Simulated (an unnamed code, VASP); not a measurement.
# WSeS (2H-WS2 under 2H-WSe2, AA'): VASP beside the unnamed code, part 2 of 2

One calculation is typed for both programs; each brings its own data sets. How far apart do they land? Of the first pair: The structure shown is the start of the unnamed-code relaxation below; VASP solves that cell, so the two are compared at the walk's first step.

VASP 6.6.1 and the unnamed code.

So far: The starting structure; the unnamed code: relaxation, PBE with D3(BJ).

## (3) VASP: single point, PBE with D3(BJ), start cell, pair 1

Level of this step: PBE with D3(BJ), no spin polarisation; plane waves and PAW (S, W, Se) (VASP).

The same cell, functional, mesh and smearing now go to VASP, with its own data sets.

Lines of VASP's logs that name or quote its potential files are left out.

The input, INCAR:

```
SYSTEM = WSeS
PREC = Accurate
ENCUT = 520
EDIFF = 1E-06
NELM = 120
ISMEAR = -1
SIGMA = 0.05
LREAL = .FALSE.
ALGO = Normal
GGA = PE
IVDW = 12
NBANDS = 24
LASPH = .TRUE.
LORBIT = 11
LWAVE = .FALSE.
LCHARG = .FALSE.
ISIF = 2
LDIPOL = .TRUE.
IDIPOL = 3
DIPOL = 0.5 0.5 0.499
LVHAR = .TRUE.
GGA_COMPAT = .FALSE.
EFERMI = MIDGAP
NELMDL = -8
KPAR = 2
```

The input, POSCAR:

```
WSeS
1.0
    3.2500000000      0.0000000000      0.0000000000
   -1.6250000000      2.8145830000      0.0000000000
    0.0000000000      0.0000000000     51.5659680000
S W Se
2 2 2
Direct
    0.3333332149      0.6666664298      0.4004579144
    0.3333332149      0.6666664298      0.4678593448
    0.0000000000      0.0000000000      0.4341586296
    0.3333332149      0.6666664298      0.5632744837
    0.0000000000      0.0000000000      0.5270068817
    0.0000000000      0.0000000000      0.5995420856
```

The input, KPOINTS:

```
Automatic mesh
0
Gamma
12 12 1
0 0 0
```

Potentials, in the order of the species: S, W and Se (PBE family, release 64).

Run with:

```bash
mpirun -np 2 vasp_std
```

Numbers of over 12 decimals in the logs are rounded to 6 here.

Output:

```text
[banner, memory and clock lines left out]
running    2 mpi-ranks, on    1 nodes
 distrk:  each k-point on    1 cores,    2 groups
 distr:  one band on    1 cores,    1 groups

 POSCAR found type information on POSCAR S W Se
 POSCAR found :  3 types and       6 ions
 LDA part: xc-table for (Slater+PW92), standard interpolation
|                                                                             |
|           W    W    AA    RRRRR   N    N  II  N    N   GGGG   !!!           |
|           W    W   A  A   R    R  NN   N  II  NN   N  G    G  !!!           |
|           W    W  A    A  R    R  N N  N  II  N N  N  G       !!!           |
|           W WW W  AAAAAA  RRRRR   N  N N  II  N  N N  G  GGG   !            |
|           WW  WW  A    A  R   R   N   NN  II  N   NN  G    G                |
|           W    W  A    A  R    R  N    N  II  N    N   GGGG   !!!           |
|                                                                             |
|     One of the lattice vectors is very long (>50 A), but AMIN is rather     |
|     large. This can spoil convergence since charge sloshing might occur     |
|     along the long lattice vector. If problems with convergence are         |
|     observed, try to decrease AMIN to a smaller value (e.g. 0.01).          |
|     Note: This warning only applies if the self-consistency cycle is        |
|     used.                                                                   |
|                                                                             |

 POSCAR, INCAR and KPOINTS ok, starting setup
 FFT: planning ... GRIDC
 FFT: planning ... GRID_SOFT
 FFT: planning ... GRID
 WAVECAR not read
 entering main loop
       N       E                     dE             d eps       ncg     rms          rms(c)
DAV:   1     0.281085715580E+03    0.28109E+03   -0.11650E+04   928   0.108E+03
DAV:   2    -0.309072078991E+01   -0.28418E+03   -0.27304E+03  1448   0.199E+02
DAV:   3    -0.460527620249E+02   -0.42962E+02   -0.42573E+02  1168   0.910E+01
DAV:   4    -0.472835107189E+02   -0.12307E+01   -0.12214E+01  1240   0.193E+01
DAV:   5    -0.473295112568E+02   -0.46001E-01   -0.45947E-01  1328   0.331E+00
DAV:   6    -0.473306818639E+02   -0.11706E-02   -0.11698E-02  1264   0.568E-01
DAV:   7    -0.473307543142E+02   -0.72450E-04   -0.72436E-04  1416   0.117E-01
DAV:   8    -0.473307551899E+02   -0.87572E-06   -0.87564E-06  1232   0.115E-02    0.273E+01
DAV:   9    -0.451272717996E+02    0.22035E+01   -0.17052E+01  1336   0.187E+01    0.117E+01
DAV:  10    -0.448398496029E+02    0.28742E+00   -0.11707E+01  1288   0.169E+01    0.856E+00
DAV:  11    -0.442657254201E+02    0.57412E+00   -0.20085E+00  1280   0.752E+00    0.108E+00
DAV:  12    -0.442651580848E+02    0.56734E-03   -0.19091E-01  1312   0.225E+00    0.525E-01
DAV:  13    -0.442626098970E+02    0.25482E-02   -0.14344E-02  1264   0.713E-01    0.384E-01
DAV:  14    -0.442620586119E+02    0.55129E-03   -0.40695E-03  1376   0.297E-01    0.304E-01
[...]
DAV:  21    -0.442613583314E+02   -0.13402E-03   -0.16226E-05  1128   0.161E-02    0.650E-03
DAV:  22    -0.442614052240E+02   -0.46893E-04   -0.19587E-06  1008   0.693E-03    0.406E-03
DAV:  23    -0.442614410106E+02   -0.35787E-04   -0.10417E-06   888   0.400E-03    0.165E-03
DAV:  24    -0.442614593962E+02   -0.18386E-04   -0.41153E-07   776   0.248E-03    0.143E-03
DAV:  25    -0.442614696318E+02   -0.10236E-04   -0.19195E-07   736   0.166E-03    0.149E-03
DAV:  26    -0.442614838276E+02   -0.14196E-04   -0.47635E-07   792   0.208E-03    0.126E-03
DAV:  27    -0.442614869921E+02   -0.31645E-05   -0.64866E-08   680   0.102E-03    0.849E-04
DAV:  28    -0.442614879692E+02   -0.97707E-06   -0.15973E-08   648   0.488E-04
   1 F= -.46417826E+02 E0= -.46417812E+02  d E =-.291577E-04
```

Parts of OUTCAR (step 3):

```text
ion  position               nearest neighbor table
   1  0.333  0.667  0.400-   3 2.56   3 2.56   3 2.56
   2  0.333  0.667  0.468-   3 2.56   3 2.56   3 2.56
   3  0.000  0.000  0.434-   1 2.56   2 2.56   1 2.56   2 2.56   1 2.56   2 2.56
   4  0.333  0.667  0.563-   6 2.65   5 2.65   6 2.65   6 2.65   5 2.65   5 2.65
   5  0.000  0.000  0.527-   4 2.65   4 2.65   4 2.65
   6  0.000  0.000  0.600-   4 2.65   4 2.65   4 2.65

  LATTYP: Found a hexagonal cell.
 ALAT       =     3.2500000000
 C/A-ratio  =    15.8664516923

 Subroutine GETGRP returns: Found  6 space group operations
 (whereof  6 operations were pure point group operations)

The static configuration has the point symmetry C_3v.

 Found     19 irreducible k-points:

   k-points           NKPTS =     19   k-points in BZ     NKDIM =     19   number of bands    NBANDS=     24

   dimension x,y,z NGX =    24 NGY =   24 NGZ =  384
   dimension x,y,z NGXF=    48 NGYF=   48 NGZF=  768

   ENCUT  =  520.0 eV  38.22 Ry    6.18 a.u.   6.04  6.04 95.88*2*pi/ulx,y,z

   NELECT =      36.0000    total number of electrons

 k-points in reciprocal lattice and weights: Automatic mesh
   0.00000000  0.00000000  0.00000000       0.007
   0.08333333  0.00000000  0.00000000       0.042
   0.16666667 -0.00000000  0.00000000       0.042
   0.25000000  0.00000000  0.00000000       0.042
   0.33333333  0.00000000  0.00000000       0.042
   0.41666667  0.00000000  0.00000000       0.042
   0.50000000  0.00000000  0.00000000       0.021
   0.08333333  0.08333333  0.00000000       0.042
   0.16666667  0.08333333  0.00000000       0.083
[...]
0.33333333  0.25000000  0.00000000       0.083
   0.33333333  0.33333333  0.00000000       0.014

 dipolmoment           0.000000      0.000000     -0.007300 electrons x Angstroem

 average (electrostatic) potential at core
       1 -94.4158       2 -94.4437       3 -49.1625       4 -48.3502       5 -60.6632
       6 -60.6506

 E-fermi :  -2.0398

 k-point     1 :       0.0000    0.0000    0.0000
  band No.  band energies     occupation
    ...
     14      -3.8577      2.00000
     15      -3.6022      2.00000
     16      -3.0045      2.00000
     17      -2.8299      2.00000
     18      -2.8299      2.00000
     19      -0.6381      0.00000
     20      -0.6381      0.00000
     21      -0.4306      0.00000
     22      -0.4306      0.00000
     23       0.4197      0.00000
    ...

 k-point     2 :       0.0833    0.0000    0.0000
  band No.  band energies     occupation
    ...
     14      -3.7536      2.00000
     15      -3.5829      2.00000
     16      -3.1108      2.00000
     17      -3.0095      2.00000
     18      -2.9670      2.00000
     19      -0.8627      0.00000
     20      -0.7087      0.00000
     21      -0.5276      0.00000
     22      -0.2833      0.00000
     23      -0.0717      0.00000
    ...

 k-point     3 :       0.1667   -0.0000    0.0000
  band No.  band energies     occupation
    ...
     14      -3.6676      2.00000
     15      -3.5632      2.00000
     16      -3.4734      2.00000
     17      -3.4274      2.00000
     18      -3.2652      2.00000
     19      -1.2366      0.00000
     20      -0.8522      0.00000
     21      -0.7742      0.00000
     22      -0.5062      0.00000
     23      -0.0134      0.00000
    ...

 Edisp (eV)   -2.15634

  Total      -8.17561    -8.17561   -19.89750     0.00000     0.00000     0.00000
  in kB     -27.76962   -27.76963   -67.58472     0.00000     0.00000     0.00000
  external pressure =      -41.04 kB  Pullay stress =        0.00 kB

  energy-cutoff  :      520.00
  volume of cell :      471.69
      direct lattice vectors                 reciprocal lattice vectors
     3.250000000  0.000000000  0.000000000     0.307692308  0.177646209  0.000000000
    -1.625000000  2.814583000  0.000000000     0.000000000  0.355292418  0.000000000
     0.000000000  0.000000000 51.565968000     0.000000000  0.000000000  0.019392635

 POSITION                                       TOTAL-FORCE (eV/Angst)
 -----------------------------------------------------------------------------------
      0.00000      1.87639     20.65000        -0.000000     -0.000000      3.007497
      0.00000      1.87639     24.12562         0.000000      0.000000     -2.946713
      0.00000      0.00000     22.38781         0.000000      0.000000      0.004916
      0.00000      1.87639     29.04579         0.000000      0.000000     -0.007816
      0.00000      0.00000     27.17562         0.000000      0.000000      2.398655
      0.00000      0.00000     30.91597         0.000000      0.000000     -2.456539
 -----------------------------------------------------------------------------------
    total drift:                               -0.000000      0.000736     -0.000198

  FREE ENERGIE OF THE ION-ELECTRON SYSTEM (eV)
  ---------------------------------------------------
  free  energy   TOTEN  =       -46.4178263959 eV

  energy  without entropy=      -46.4177972381  energy(sigma->0) =      -46.41781182

 vacuum level on the upper side and lower side of the slab         2.498         2.643

 total charge
# of ion       s       p       d       tot
------------------------------------------
    1        1.364   2.269   0.000   3.634
    2        1.366   2.268   0.000   3.634
    3        0.492   0.548   3.907   4.947
    4        0.494   0.529   3.973   4.997
    5        1.483   2.271   0.054   3.808
    6        1.480   2.276   0.053   3.809
--------------------------------------------------
tot          6.680  10.162   7.987  24.828

[... 3 further parts left out ...]
```

## (4) Differences

Known differences besides the potentials themselves: the unnamed code cuts the interaction across the vacuum, VASP repeats the sheet with a dipole correction (LDIPOL); the data sets hold 72 valence electrons in the unnamed code (on its default PAW (the set named soft_2) files) and 36 in VASP; the cutoff is 420 eV in the unnamed code and 520 eV in VASP. Total energies have different zeros and are not compared.

Forces (eV/Å; atoms numbered as in POSCAR):

```
atom       unnamed x, y, z          VASP x, y, z
  S1   0.000, 0.000, 2.916   0.000, 0.000, 3.007
  S2  0.000, 0.000, -2.857  0.000, 0.000, -2.947
  W3   0.000, 0.000, 0.006   0.000, 0.000, 0.005
  W4  0.000, 0.000, -0.008  0.000, 0.000, -0.008
 Se5   0.000, 0.000, 2.335   0.000, 0.000, 2.399
 Se6  0.000, 0.000, -2.392  0.000, 0.000, -2.457
```

The forces differ by 37 meV/Å r.m.s., which is 2.9 % of the r.m.s. force of 1.281 eV/Å (both taken over all components). Where the cell holds vacuum, a pressure given here is an average over it and none of the material.

## (5) the unnamed code: relaxation, PBE with D3(BJ)

This run makes the geometry at which the two programs are then compared.

The structure compared here is the end of the unnamed-code relaxation.

This is the run of step 2 again, met here at its other cell.

## (6) VASP: single point, PBE with D3(BJ), relaxed cell, pair 2

The same cell, functional, mesh and smearing now go to VASP, with its own data sets.

INCAR is that of step 3.

The input, POSCAR:

```
WSeS
1.0
    3.2168715460      0.0000000000      0.0000000000
   -1.6084357730      2.7858924795      0.0000000000
    0.0000000000      0.0000000000     51.5659681680
S W Se
2 2 2
Direct
    0.3333333333      0.6666666667      0.4079785342
    0.3333333333      0.6666666667      0.4682803973
    0.0000000000      0.0000000000      0.4381420164
    0.3333333333      0.6666666667      0.5592937068
    0.0000000000      0.0000000000      0.5261462056
    0.0000000000      0.0000000000      0.5924584884
```

KPOINTS is that of step 3.

Run with:

```bash
mpirun -np 2 vasp_std
```

Output:

```text
[banner, memory and clock lines left out]
running    2 mpi-ranks, on    1 nodes
[...]
LDA part: xc-table for (Slater+PW92), standard interpolation
 [... a notice as in an earlier step ...]

 POSCAR, INCAR and KPOINTS ok, starting setup
[...]
entering main loop
       N       E                     dE             d eps       ncg     rms          rms(c)
DAV:   1     0.298203532616E+03    0.29820E+03   -0.11825E+04   928   0.108E+03
DAV:   2    -0.261144643092E+01   -0.30081E+03   -0.28810E+03  1432   0.206E+02
DAV:   3    -0.464711191068E+02   -0.43860E+02   -0.43659E+02  1160   0.939E+01
DAV:   4    -0.476814231968E+02   -0.12103E+01   -0.12008E+01  1272   0.195E+01
[...]
DAV:  27    -0.452434827172E+02   -0.28175E-05   -0.56039E-08   656   0.681E-04    0.372E-04
DAV:  28    -0.452434837526E+02   -0.10354E-05   -0.16900E-08   640   0.432E-04    0.144E-04
DAV:  29    -0.452434844948E+02   -0.74221E-06   -0.14711E-08   640   0.341E-04
   1 F= -.47566949E+02 E0= -.47566948E+02  d E =-.175510E-05
```

OUTCAR, selected parts (step 6):

```text
 Edisp (eV)   -2.32346

  Total      -0.41218    -0.41218    -0.37703     0.00000     0.00000    -0.00000
  in kB      -1.42903    -1.42903    -1.30714     0.00000     0.00000    -0.00000
  external pressure =       -1.39 kB  Pullay stress =        0.00 kB

 POSITION                                       TOTAL-FORCE (eV/Angst)
 -----------------------------------------------------------------------------------
     -0.00000      1.85726     21.03781        -0.000000     -0.000000      0.066843
     -0.00000      1.85726     24.14733         0.000000     -0.000000     -0.063820
      0.00000      0.00000     22.59322        -0.000000     -0.000000     -0.001469
     -0.00000      1.85726     28.84052        -0.000000      0.000000      0.000272
      0.00000      0.00000     27.13124        -0.000000     -0.000000      0.036637
      0.00000      0.00000     30.55070         0.000000     -0.000000     -0.038463
 -----------------------------------------------------------------------------------
    total drift:                               -0.000000     -0.000000     -0.000071

  FREE ENERGIE OF THE ION-ELECTRON SYSTEM (eV)
  ---------------------------------------------------
  free  energy   TOTEN  =       -47.5669486880 eV

  energy  without entropy=      -47.5669469329  energy(sigma->0) =      -47.56694781

[... 1 part as in an earlier step ...]

[... 2 further parts left out ...]
[key lines of the parts left out:]
E-fermi :  -1.8995
```

## (7) Differences

What differs besides the data sets and the points named for the pairs above, as far as they apply: the data sets hold 72 valence electrons in the unnamed code (on its default PAW (the set named soft_2) files) and 36 in VASP. Total energies have different zeros and are not compared.

The two programs side by side:

```
              quantity  unnamed  VASP  difference
gap on the k mesh (eV)   0.978  0.991      -0.013
```

Forces (eV/Å; atoms numbered as in POSCAR):

```
atom      unnamed x, y, z          VASP x, y, z
  S1  0.000, 0.000, 0.000   0.000, 0.000, 0.067
  S2  0.000, 0.000, 0.001  0.000, 0.000, -0.064
  W3  0.000, 0.000, 0.000  0.000, 0.000, -0.001
  W4  0.000, 0.000, 0.000   0.000, 0.000, 0.000
 Se5  0.000, 0.000, 0.000   0.000, 0.000, 0.037
 Se6  0.000, 0.000, 0.000  0.000, 0.000, -0.038
```

The forces differ by 25 meV/Å r.m.s., where the r.m.s. force is 0.000 eV/Å in the unnamed code and 0.025 eV/Å in VASP: the atoms lie near their places of rest in the unnamed code, so a percentage would say little (all taken over all components). A gap on the mesh is an upper bound, since the band edges may lie between its points; neither run holds spin-orbit coupling, which can move the band edges of a compound of W. Where the cell holds vacuum, a pressure given here is an average over it and none of the material.

## (8) What came out

```json
{
  "r.m.s. force difference (single point, PBE with D3(BJ), start cell, pair 1)": "2.9 % of the r.m.s. force",
  "r.m.s. force difference (single point, PBE with D3(BJ), relaxed cell, pair 2)": "25 meV/Å"
}
```

**Reading.** The r.m.s. force difference is 25 meV/Å (single point, PBE with D3(BJ), relaxed cell, pair 2), beyond the 12 meV/Å picked in this series as the mark of a large difference. The data sets hold unlike numbers of valence electrons (72 in the unnamed code and 36 in VASP), so part of the differences may come from the potentials. What causes the difference of the single point, PBE with D3(BJ), relaxed cell, pair 2 pair stays open here. Such differences can come from data sets, numerical settings and the points named under the comparisons, not from the functional's error against experiment.

[Lines on the potential files, build, host, timing and source positions are cut from VASP's logs without a mark.]

[Logs are printed without paths, hosts, clocks, repeated set-up lines and the standing remarks that a program may print on its own settings, such as how far it seeks lower states.]

[Hosts, paths, dates, database ids (printed as entryN), source tags and the programs' standing remarks are cut or masked in the printed files.]

[VASP runs that did not converge can be left out without a line of their own.]
